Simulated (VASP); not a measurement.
Calculation: PW91 GGA, VASP's PBE PAW potentials (set 64) (plane waves; VASP 6.6.1).

VASP input:

KPOINTS:
```
k-points along high-symmetry lines
10
Line-mode
Reciprocal
  0.000000   0.000000   0.000000 ! GAMMA
 -0.000000   0.500000   0.000000 ! M

 -0.000000   0.500000   0.000000 ! M
 -0.333333   0.666667   0.000000 ! K

 -0.333333   0.666667   0.000000 ! K
  0.000000   0.000000   0.000000 ! GAMMA

  0.000000   0.000000   0.000000 ! GAMMA
  0.000000   0.000000   0.500000 ! A

  0.000000   0.000000   0.500000 ! A
 -0.000000   0.500000   0.500000 ! L

 -0.000000   0.500000   0.500000 ! L
 -0.333333   0.666667   0.500000 ! H

 -0.333333   0.666667   0.500000 ! H
  0.000000   0.000000   0.500000 ! A

 -0.000000   0.500000   0.500000 ! L
 -0.000000   0.500000   0.000000 ! M

 -0.333333   0.666667   0.500000 ! H
 -0.333333   0.666667   0.000000 ! K
```

**INCAR**
```
SYSTEM = MoSe2
PREC = Accurate; ENCUT = 520; LREAL = .FALSE.
LASPH = .TRUE.; ICHARG = 11
EDIFF = 1E-7; NELM = 100; ALGO = Normal
LMAXMIX = 4
ISMEAR = 0; SIGMA = 0.05
GGA = 91
LWAVE = .FALSE.; LCHARG = .FALSE.; LORBIT = 11
```

### POSCAR
```
MoSe2
1
    1.6658714222    -2.8853743791     0.0000000000
    1.6658714222     2.8853743791     0.0000000000
    0.0000000000     0.0000000000    14.1801653111
Mo Se
2 4
Direct
  0.3333330000   0.6666670000   0.2500000000
  0.6666670000   0.3333330000   0.7500000000
  0.3333330000   0.6666670000   0.8677485918
  0.6666670000   0.3333330000   0.3677485918
  0.6666670000   0.3333330000   0.1322514082
  0.3333330000   0.6666670000   0.6322514082
```

POTCAR, in this order: Mo_sv Se (PBE.64 set). Program: vasp_std. Read from the step before: CHGCAR.

Output

File OSZICAR:
```
       N       E                     dE             d eps       ncg     rms          rms(c)
DAV:   1     0.439853294431E+03    0.43985E+03   -0.29061E+04  6460   0.154E+03
DAV:   2    -0.140396905179E+02   -0.45389E+03   -0.44376E+03  7093   0.373E+02
DAV:   3    -0.385138564122E+02   -0.24474E+02   -0.24103E+02  7144   0.727E+01
DAV:   4    -0.391583868223E+02   -0.64453E+00   -0.64217E+00  6993   0.111E+01
DAV:   5    -0.391749653023E+02   -0.16578E-01   -0.16568E-01  7654   0.159E+00
DAV:   6    -0.391753073796E+02   -0.34208E-03   -0.34193E-03  7039   0.209E-01
DAV:   7    -0.391753171205E+02   -0.97408E-05   -0.97387E-05  7678   0.293E-02
DAV:   8    -0.391753173149E+02   -0.19444E-06   -0.19439E-06  6491   0.400E-03
DAV:   9    -0.391753173210E+02   -0.61309E-08   -0.61299E-08  4722   0.668E-04
   1 F= -.39175317E+02 E0= -.39175317E+02  d E =-.188684E-16
```

OUTCAR:
```
 val. band max:        4.8774211957   @ k =   0.0000   0.0000   0.0000

 cond. band min:       6.0844273070   @ k =  -0.1852   0.3704   0.0000



 k-point     1 :       0.0000    0.0000    0.0000
  band No.  band energies     occupation
      1     -55.9232      2.00000
      2     -55.9232      2.00000
      3     -30.1831      2.00000
      4     -30.1831      2.00000
      5     -30.0312      2.00000
      6     -30.0312      2.00000
      7     -30.0312      2.00000
      8     -30.0312      2.00000
      9      -9.4017      2.00000
     10      -9.3171      2.00000
     11      -8.4382      2.00000
     12      -8.3071      2.00000
     13      -0.8334      2.00000
     14      -0.3258      2.00000
     15       2.3107      2.00000
     16       2.6029      2.00000
     17       2.6029      2.00000
     18       2.6070      2.00000
     19       2.6070      2.00000
     20       3.5626      2.00000
     21       3.5626      2.00000
     22       3.5744      2.00000
     23       3.5745      2.00000
     24       3.7040      2.00000
     25       4.2201      2.00000
     26       4.8774      2.00000
     27       7.5142      0.00000
     28       7.5144      0.00000
     29       7.5340      0.00000
     30       7.5362      0.00000
     31       7.7496      0.00000

 k-point     2 :       0.0000    0.0556    0.0000
  band No.  band energies     occupation
      1     -55.9226      2.00000
      2     -55.9226      2.00000
      3     -30.1816      2.00000
      4     -30.1816      2.00000
      5     -30.0384      2.00000
      6     -30.0383      2.00000
      7     -30.0329      2.00000
      8     -30.0329      2.00000
      9      -9.3611      2.00000
     10      -9.2768      2.00000
     11      -8.4154      2.00000
     12      -8.2858      2.00000
     13      -0.7824      2.00000
     14      -0.2752      2.00000
     15       2.2370      2.00000
     16       2.4933      2.00000
     17       2.4988      2.00000
     18       2.6436      2.00000
...
```

The density is held fixed in this step, so its total energy and stress have no physical meaning. Without a dispersion term in the relaxation, distances and binding between the weakly bound layers, chains or molecules are unreliable, and so is what depends on them.

The compound is MoSe2 in the 2H layered structure. It was relaxed first, which changed the volume by +12 %.
